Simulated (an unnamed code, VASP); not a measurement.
## Al3P3H2 (AlP(100) slab, H on both faces) in two plane-wave programs

Aim: how closely do two programs agree when they are given the same cell, functional and k mesh? Of the first pair: The structure shown is the start of the unnamed-code relaxation below; VASP solves that cell, so the two are compared at the walk's first step.

Main program and level: unnamed code; plane waves, with VASP 6.6.1 beside it; LDA.

**1. Set-up**

The cell holds 144 atoms: 54 Al, 54 P and 36 H. Cell: a = 11.589 Å, b = 11.589 Å, c = 26.755 Å, α = 90.0°, β = 90.0°, γ = 90.0°. It derives from AlP (zinc-blende). As first built, before any earlier steps moved the atoms or strained the cell (in the runner's words): zinc-blende AlP (a = 5.463 A), (100) slab of 12 atomic planes, 3 x 3 surface cells, H on the broken bonds of both faces; displaced by a Gaussian of 0.02 A. Vacuum lies along c.

**2. The unnamed code: relaxation, LDA**

The unnamed code runs on its default PAW (the set named soft_2) files.

The two programs are compared at the cell with which this relaxation starts, whose forces are those of its first step.

input.yaml reads:

```yaml
crystal:
  lattice:
    - [11.58877, 0.0, 0.0]
    - [0.0, 11.58877, 0.0]
    - [0.0, 0.0, 26.7553]
  atoms:
    - { symbol: Al, position: [0.26542, 0.16781, 0.26768] }
    - { symbol: P, position: [0.26796, 0.33433, 0.21926] }
    - { symbol: Al, position: [0.10083, 0.33669, 0.37073] }
    - { symbol: P, position: [0.10318, 0.16805, 0.31969] }
    - { symbol: Al, position: [0.26675, 0.16846, 0.47174] }
    - { symbol: P, position: [0.26358, 0.33514, 0.42189] }
    - { symbol: Al, position: [0.10008, 0.33338, 0.57539] }
    - { symbol: P, position: [0.09837, 0.16726, 0.52342] }
    - { symbol: Al, position: [0.26592, 0.16661, 0.67598] }
    - { symbol: P, position: [0.26851, 0.33673, 0.62595] }
    - { symbol: Al, position: [0.10175, 0.00063, 0.78042] }
    - { symbol: P, position: [0.10453, 0.17098, 0.72821] }
    - { symbol: Al, position: [0.26701, 0.5019, 0.26839] }
    - { symbol: P, position: [0.26378, 0.66698, 0.21675] }
    - { symbol: Al, position: [0.10155, 0.66681, 0.36931] }
    - { symbol: P, position: [0.10161, 0.50262, 0.32034] }
    - { symbol: Al, position: [0.26747, 0.49892, 0.47256] }
    - { symbol: P, position: [0.26664, 0.66512, 0.42037] }
    - { symbol: Al, position: [0.10172, 0.66554, 0.57549] }
    - { symbol: P, position: [0.10191, 0.50246, 0.52369] }
    - { symbol: Al, position: [0.26679, 0.50036, 0.67699] }
    - { symbol: P, position: [0.26701, 0.66792, 0.62682] }
    - { symbol: Al, position: [0.10104, 0.33355, 0.78027] }
    - { symbol: P, position: [0.09711, 0.50277, 0.72702] }
    - { symbol: Al, position: [0.26736, 0.83509, 0.26781] }
    - { symbol: P, position: [0.26953, 0.99923, 0.21774] }
    - { symbol: Al, position: [0.10031, 0.00203, 0.37036] }
    - { symbol: P, position: [0.10022, 0.83024, 0.32017] }
    - { symbol: Al, position: [0.26509, 0.83339, 0.47236] }
    - { symbol: P, position: [0.26338, 0.00248, 0.42162] }
[... 108 atom lines left out ...]
    - { symbol: H, position: [0.6558, 0.33365, 0.81182] }
    - { symbol: H, position: [0.88135, 0.33666, 0.81457] }
    - { symbol: H, position: [0.83389, 2.0e-05, 0.18668] }
    - { symbol: H, position: [0.03269, 0.00055, 0.18686] }
    - { symbol: H, position: [0.87887, 0.66823, 0.81401] }
    - { symbol: H, position: [0.6574, 0.66616, 0.81341] }
kpoints:
  mp_grid: { grid: [1, 1, 1] }
hamiltonian:
  xc: lda
scf:
  occupations: { method: gaussian, width: 0.025 }
output:
  forces: true
relax:
  f_tol: 0.05
  max_steps: 120
```

The run is started by

```
$ dft run input.yaml --threads 4 --pin off --max-ram 15872MiB --backend cpu --events-out ev --progress --plain --runs-dir out
```

Numbers of over 12 decimals in the logs are rounded to 6 here.

Output:

```text
Engine: dft, x86_64-unknown-linux-gnu
Pseudopotentials: kind: paw
Pseudopotential: Al, paw, valence charge 3, recommended cutoff 420 eV (normal), Al.paw
Pseudopotential: P, paw, valence charge 5, recommended cutoff 420 eV (normal), P.paw
Pseudopotential: H, paw, valence charge 1, recommended cutoff 420 eV (normal), H.paw
Functional definition: SPW92
  exchange = slater_x
  correlation = pw_c
Crystal: 144 atoms, lattice volume = 3593.226 Å³
Basis set: ecut = 420 eV, 70409 PW (Γ)
Bands: 378, of which v1, the nominal top of the filled ones, is band 234 counted from 1 (233 counted from 0)
Symmetry: 1 space group operations
Space group: P1 (ITA 1), of the structure as read, at distance tolerance 1.5e-4 Å
k-points: 1
Non-local potential: Al, projectors of the file, l = 0: 2, l = 1: 2, l = 2: 1
Non-local potential: P, projectors of the file, l = 0: 2, l = 1: 2, l = 2: 2
Non-local potential: H, projectors of the file, l = 0: 2, l = 1: 1
PAW form: soft (Blöchl's): semilocal exchange-correlation on the pseudo side does not see the compensation charge
PAW frozen core: Al, regenerated for the run's functional, and the local potential with it (the file was generated under x = pbe(κ = 0.804, μ = 0.219515), c = pbe(β = 0.066725))
PAW frozen core: P, regenerated for the run's functional, and the local potential with it (the file was generated under x = pbe(κ = 0.804, μ = 0.219515), c = pbe(β = 0.066725))
PAW one-centre angular grid: Al, 110 points (default); XC on 64 Gauss nodes
PAW one-centre angular grid: P, 110 points (default); XC on 64 Gauss nodes
PAW one-centre angular grid: H, 110 points (default); XC on 64 Gauss nodes
Initial density: superposition of atomic densities (neutral atoms: chi_scale 0, normalization atom), corrected by the library's trained network
Initial wavefunctions: pseudopotential atomic-orbital guess
Functional: x = slater, c = lda
SCF iter   1: F=—  HF=-67491.343356 eV  |F-HF|=—  |Δ(HF+E_count)|=         —  Δρ=7.29e-3  dr2=6.95e1  ethr=1.77e-3  ⟨swp⟩=10.0  Hψ=2471  notcnv=0  defer=47
preconditioner: auto → Resta (q_TF=auto, 1.942 Å⁻¹)  ε∞=3.4  [insulator: Δε(μ)=0.188 eV  Ē_g=8.592 eV  σ=0.025 eV  W_gap=1.00  n_scr=428 (ndim 8)  ℏωp=13.4 eV  f_vac=0.292  D(μ)=0.00/eV (n_scr^D=0)  ε∞_Penn≈3.4  vacuum switching on, ρ_ref=5.4e-3 e/Å³]
SCF iter   2: F=—  HF=-67527.160986 eV  |F-HF|=—  |Δ(HF+E_count)|=    3.58e1  Δρ=3.60e-2  dr2=2.65e3  ethr=1.77e-3  ⟨swp⟩=3.0  Hψ=520  notcnv=0  defer=133  recentre
preconditioner: auto → LDOS  [insulator: Δε(μ)=0.025 eV  Ē_g=8.473 eV  σ=0.025 eV  W_gap=0.51  n_scr=428 (ndim 8)  ℏωp=13.4 eV  f_vac=0.292  D(μ)=84.22/eV (n_scr^D=532)  ε∞_Penn≈3.5  β→1.0]
SCF iter   3: F=—  HF=-67490.135198 eV  |F-HF|=—  |Δ(HF+E_count)|=    3.70e1  Δρ=4.37e-3  dr2=1.98e1  ethr=1.77e-3  ⟨swp⟩=2.0  Hψ=534  notcnv=0  defer=52
SCF iter   4: F=—  HF=-67489.144423 eV  |F-HF|=—  |Δ(HF+E_count)|=   9.91e-1  Δρ=3.28e-3  dr2=1.45e1  ethr=1.77e-3  ⟨swp⟩=1.0  Hψ=435  notcnv=0  defer=71
SCF iter   5: F=—  HF=-67489.307373 eV  |F-HF|=—  |Δ(HF+E_count)|=   1.63e-1  Δρ=7.45e-3  dr2=1.78e1  ethr=1.77e-3  ⟨swp⟩=1.0  Hψ=244  notcnv=0  defer=71
SCF iter   6: F=—  HF=-67488.723590 eV  |F-HF|=—  |Δ(HF+E_count)|=   5.84e-1  Δρ=5.33e-3  dr2=1.16e1  ethr=1.77e-3  ⟨swp⟩=3.0  Hψ=437  notcnv=0  defer=88
SCF iter   7: F=—  HF=-67489.040508 eV  |F-HF|=—  |Δ(HF+E_count)|=   3.17e-1  Δρ=4.22e-3  dr2=1.25e1  ethr=1.77e-3  ⟨swp⟩=1.0  Hψ=252  notcnv=0  defer=88
SCF iter   8: F=—  HF=-67488.847736 eV  |F-HF|=—  |Δ(HF+E_count)|=   1.93e-1  Δρ=3.88e-3  dr2=1.19e1  ethr=1.77e-3  ⟨swp⟩=1.0  Hψ=435  notcnv=0  defer=95
SCF iter   9: F=—  HF=-67488.640264 eV  |F-HF|=—  |Δ(HF+E_count)|=   2.07e-1  Δρ=2.48e-3  dr2=2.14e0  ethr=1.77e-3  ⟨swp⟩=1.0  Hψ=245  notcnv=0  defer=95
SCF iter  10: F=—  HF=-67488.611656 eV  |F-HF|=—  |Δ(HF+E_count)|=   2.86e-2  Δρ=1.12e-3  dr2=4.21e-1  ethr=4.58e-4  ⟨swp⟩=1.0  Hψ=435  notcnv=0  defer=126
SCF iter  11: F=—  HF=-67488.612781 eV  |F-HF|=—  |Δ(HF+E_count)|=   1.13e-3  Δρ=2.14e-3  dr2=2.09e0  ethr=9.00e-5  ⟨swp⟩=3.0  Hψ=279  notcnv=0  defer=126  recentre
SCF iter  12: F=—  HF=-67488.600840 eV  |F-HF|=—  |Δ(HF+E_count)|=   1.19e-2  Δρ=1.39e-3  dr2=9.63e-1  ethr=9.00e-5  ⟨swp⟩=2.0  Hψ=253  notcnv=0  defer=126
SCF iter  13: F=—  HF=-67488.593716 eV  |F-HF|=—  |Δ(HF+E_count)|=   7.12e-3  Δρ=6.38e-4  dr2=7.56e-2  ethr=9.00e-5  ⟨swp⟩=1.0  Hψ=252  notcnv=0  defer=126
SCF iter  14: F=—  HF=-67488.592016 eV  |F-HF|=—  |Δ(HF+E_count)|=   1.70e-3  Δρ=3.85e-4  dr2=1.04e-2  ethr=1.61e-5  ⟨swp⟩=2.0  Hψ=253  notcnv=0  defer=126
SCF iter  15: F=—  HF=-67488.592985 eV  |F-HF|=—  |Δ(HF+E_count)|=   9.69e-4  Δρ=7.39e-4  dr2=2.90e-1  ethr=2.22e-6  ⟨swp⟩=2.0  Hψ=379  notcnv=0  defer=126  recentre
SCF iter  16: F=—  HF=-67488.593259 eV  |F-HF|=—  |Δ(HF+E_count)|=   2.73e-4  Δρ=5.92e-4  dr2=2.70e-1  ethr=2.22e-6  ⟨swp⟩=2.0  Hψ=276  notcnv=0  defer=126
[...]
- { symbol: P, position: [0.573539, 0.333336, 0.229164] }
    - { symbol: Al, position: [0.429735, 0.332793, 0.375025] }
    - { symbol: P, position: [0.424593, 0.167576, 0.323681] }
    - { symbol: Al, position: [0.595930, 0.166028, 0.474110] }
    - { symbol: P, position: [0.595618, 0.332656, 0.423926] }
    - { symbol: Al, position: [0.429945, 0.333246, 0.573020] }
    - { symbol: P, position: [0.429350, 0.166058, 0.523288] }
    - { symbol: Al, position: [0.595420, 0.163452, 0.675282] }
    - { symbol: P, position: [0.593760, 0.331632, 0.624293] }
    - { symbol: Al, position: [0.392054, 0.999911, 0.772312] }
    - { symbol: P, position: [0.427797, 0.169129, 0.725491] }
    - { symbol: Al, position: [0.595747, 0.496378, 0.280131] }
    - { symbol: P, position: [0.613610, 0.664510, 0.231077] }
    - { symbol: Al, position: [0.428201, 0.664385, 0.375119] }
    - { symbol: P, position: [0.424259, 0.498679, 0.324030] }
    - { symbol: Al, position: [0.595800, 0.499802, 0.473620] }
    - { symbol: P, position: [0.595209, 0.666409, 0.423461] }
    - { symbol: Al, position: [0.430180, 0.666710, 0.572971] }
    - { symbol: P, position: [0.429694, 0.499966, 0.522967] }
    - { symbol: Al, position: [0.591943, 0.499906, 0.672468] }
    - { symbol: P, position: [0.594449, 0.668375, 0.624206] }
    - { symbol: Al, position: [0.447488, 0.333592, 0.775738] }
    - { symbol: P, position: [0.428790, 0.499814, 0.725698] }
    - { symbol: Al, position: [0.598081, 0.833443, 0.279363] }
    - { symbol: P, position: [0.616381, 0.00163122, 0.230771] }
    - { symbol: Al, position: [0.428140, 1.002361, 0.375035] }
    - { symbol: P, position: [0.431025, 0.833284, 0.326065] }
    - { symbol: Al, position: [0.594966, 0.833704, 0.473593] }
    - { symbol: P, position: [0.595260, 0.000471224, 0.423321] }
    - { symbol: Al, position: [0.428151, 0.999798, 0.573656] }
    - { symbol: P, position: [0.428748, 0.833713, 0.523028] }
    - { symbol: Al, position: [0.595276, 0.836851, 0.674856] }
    - { symbol: P, position: [0.593691, 7.083341063254853e-5, 0.623419] }
    - { symbol: Al, position: [0.410542, 0.665916, 0.775764] }
    - { symbol: P, position: [0.428562, 0.830676, 0.725618] }
    - { symbol: Al, position: [0.929249, 0.188710, 0.274701] }
    - { symbol: P, position: [0.909080, 0.333524, 0.215899] }
    - { symbol: Al, position: [0.762675, 0.332783, 0.375807] }
    - { symbol: P, position: [0.765280, 0.166897, 0.324988] }
    - { symbol: Al, position: [0.928581, 0.166590, 0.474907] }
    - { symbol: P, position: [0.929046, 0.332807, 0.424535] }
    - { symbol: Al, position: [0.759770, 0.333287, 0.573880] }
    - { symbol: P, position: [0.761465, 0.166078, 0.524062] }
    - { symbol: Al, position: [0.923436, 0.167823, 0.672845] }
    - { symbol: P, position: [0.928842, 0.332644, 0.621684] }
    - { symbol: Al, position: [0.793382, 1.002295, 0.781950] }
    - { symbol: P, position: [0.761865, 0.160604, 0.723396] }
    - { symbol: Al, position: [0.929017, 0.477756, 0.274972] }
[...]
- { symbol: Al, position: [0.929394, 0.499807, 0.669863] }
    - { symbol: P, position: [0.929238, 0.666924, 0.621596] }
    - { symbol: Al, position: [0.743756, 0.329218, 0.769386] }
    - { symbol: P, position: [0.763740, 0.497240, 0.720404] }
    - { symbol: Al, position: [0.932499, 0.833456, 0.278750] }
    - { symbol: P, position: [0.949041, 1.006202, 0.232555] }
    - { symbol: Al, position: [0.763133, 1.001655, 0.375660] }
    - { symbol: P, position: [0.765373, 0.833315, 0.326037] }
    - { symbol: Al, position: [0.928927, 0.833481, 0.474825] }
    - { symbol: P, position: [0.929079, 1.000019, 0.424559] }
    - { symbol: Al, position: [0.761701, 0.999451, 0.574481] }
    - { symbol: P, position: [0.760948, 0.833530, 0.523496] }
    - { symbol: Al, position: [0.928200, 0.831659, 0.672857] }
    - { symbol: P, position: [0.929089, -0.000243004, 0.623562] }
    - { symbol: Al, position: [0.723106, 0.669998, 0.758598] }
    - { symbol: P, position: [0.764359, 0.843042, 0.722567] }
    - { symbol: H, position: [0.087129, 0.351684, 0.099625] }
    - { symbol: H, position: [0.310107, 0.333562, 0.187723] }
    - { symbol: H, position: [1.102069, -0.000520961, 0.831540] }
    - { symbol: H, position: [0.249257, 0.999731, 0.762020] }
    - { symbol: H, position: [0.391159, 0.663297, 0.211543] }
    - { symbol: H, position: [0.217232, 0.668062, 0.186253] }
    - { symbol: H, position: [0.249617, 0.336483, 0.795597] }
    - { symbol: H, position: [1.054801, 0.339319, 0.825196] }
    - { symbol: H, position: [0.395825, 1.003377, 0.214122] }
    - { symbol: H, position: [0.224979, 0.998141, 0.185060] }
    - { symbol: H, position: [0.031458, 0.658195, 0.818226] }
    - { symbol: H, position: [0.860555, 0.665659, 0.812407] }
    - { symbol: H, position: [0.455986, 0.333543, 0.213755] }
    - { symbol: H, position: [0.631517, 0.333841, 0.182336] }
    - { symbol: H, position: [0.582402, 0.00266573, 0.762217] }
    - { symbol: H, position: [0.418351, -3.5038489581822625e-5, 0.830655] }
    - { symbol: H, position: [0.725078, 0.664133, 0.209109] }
    - { symbol: H, position: [0.547754, 0.666010, 0.186128] }
    - { symbol: H, position: [0.422901, 0.336826, 0.834034] }
    - { symbol: H, position: [0.601432, 0.335938, 0.782913] }
    - { symbol: H, position: [0.729877, 1.001786, 0.210914] }
    - { symbol: H, position: [0.555059, -0.000283844, 0.184662] }
    - { symbol: H, position: [0.256114, 0.662828, 0.784916] }
    - { symbol: H, position: [0.435922, 0.662556, 0.834011] }
[...]
- { symbol: H, position: [0.057319, 0.662654, 0.210165] }
    - { symbol: H, position: [0.882299, 0.666913, 0.187178] }
    - { symbol: H, position: [0.823534, 0.337403, 0.818534] }
    - { symbol: H, position: [0.993239, 0.338562, 0.811789] }
    - { symbol: H, position: [0.889774, -0.000721701, 0.185914] }
    - { symbol: H, position: [0.062321, 0.00379019, 0.212344] }
    - { symbol: H, position: [0.799016, 0.671478, 0.825724] }
    - { symbol: H, position: [0.607545, 0.664713, 0.792370] }
```

It took 12 min on 4 threads of Intel Xeon Platinum 8375C at 2.90GHz (Ice Lake), shared host; peak memory 3.6 GiB.

Reading the cycles: dr2 is the Hartree energy of the density residual (eV), the measure of convergence; HF is the Harris–Foulkes estimate of the energy, which meets the free energy F at convergence.

(Part 1 of 2 ends here.)

[Lines on the potential files, build, host, timing and source positions are cut from VASP's logs without a mark.]

[Logs are printed without paths, hosts, clocks, repeated set-up lines and the standing remarks that a program may print on its own settings, such as how far it seeks lower states.]

[Hosts, paths, dates, database ids (printed as entryN), source tags and the programs' standing remarks are cut or masked in the printed files.]

[VASP runs that did not converge can be left out without a line of their own.]
